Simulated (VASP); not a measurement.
Method: revPBE GGA, VASP's PBE PAW potentials (set 64) (plane waves; VASP 6.6.1). For the first row: Settings: 520 eV cut-off, 7×7×7 Γ-centred mesh, Gaussian smearing of 0.050 eV, potentials Cd Te.

```tsv
system	energy (eV/atom)
CdTe (zinc blende)	-2.1307
Cd atom	-0.0173
Te atom	-0.7868
```

Atoms are spin-polarised in a large box without symmetry, with the spin fixed by Hund's rule, and may not be in the lowest state of each functional; no zero-point energy is added.  Spin-orbit coupling is left out, which shifts such energies by up to tenths of an eV for the heavy elements here.

Task: What is the cohesive energy per atom of CdTe?

Result: The references average (1×(-0.0173) + 1×(-0.7868))/2 = -0.4021 eV, so the cohesive energy is -0.4021 − (-2.1307) = 1.729 eV/atom.
